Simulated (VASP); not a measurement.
```
CELL_PARAMETERS angstrom
      1.81319    -3.06361     0.00000
      1.81319     3.06361     0.00000
      0.00000     0.00000     5.43818
ATOMIC_POSITIONS crystal
  Er 0.33333 0.66667 0.25000
  Er 0.69414 0.36080 0.75000
```

The base run (VASP): PBE GGA, plane waves, VASP's PBE PAW potentials (set 64). Run with 400 eV cut-off, 11×11×6 Γ-centred mesh, first-order Methfessel-Paxton smearing of 0.10 eV, potentials Er_3.

The 4f electrons are frozen in the core of the lanthanide potential, so the 4f levels and their magnetism are missing from this metal.

The k-point mesh is varied, in its spacing and its centring; ΔE counts from the most expensive setting. The small ΔE at KSPACING = 0.8 is chance, not convergence: the finer meshes at 0.6 and 0.4 lie further off, and its pressure is 0.08 GPa against 1.10 GPa on the finest mesh. The base run took about 60 core-seconds. Costs are core time on shared hosts, one run each; read them as rough ratios.

Pressures at a finite cut-off, here 400 eV, hold a Pulay part, which wasn't tested here.

```json
[
 {"setting": "KGAMMA = .FALSE., KSPACING = 0.8, KPOINTS file removed", "cost over the base run": "about 1/20", "electronic steps": "11", "ΔE (meV/atom)": "-3.2", "pressure (GPa)": "0.08"},
 {"setting": "KGAMMA = .TRUE., KSPACING = 0.6, KPOINTS file removed", "cost over the base run": "about 1/9", "electronic steps": "11", "ΔE (meV/atom)": "48.3", "pressure (GPa)": "2.25"},
 {"setting": "KGAMMA = .TRUE., KSPACING = 0.4, KPOINTS file removed", "cost over the base run": "about 1/5", "electronic steps": "11", "ΔE (meV/atom)": "-11.2", "pressure (GPa)": "0.48"},
 {"setting": "KGAMMA = .FALSE., KSPACING = 0.3, KPOINTS file removed", "cost over the base run": "about 1/5", "electronic steps": "11", "ΔE (meV/atom)": "9.1", "pressure (GPa)": "1.02"},
 {"setting": "base run", "cost over the base run": "reference", "electronic steps": "11", "ΔE (meV/atom)": "-4.6", "pressure (GPa)": "0.89"},
 {"setting": "KGAMMA = .FALSE., KSPACING = 0.16, KPOINTS file removed", "cost over the base run": "within a factor of 2", "electronic steps": "11", "ΔE (meV/atom)": "0.0", "pressure (GPa)": "1.10"}
]
```

Left out are runs that failed, have no time on record or changed the cell.

The crystal is elemental Er in the hcp structure. The cell was not relaxed at this level, it is distorted from the ideal structure.
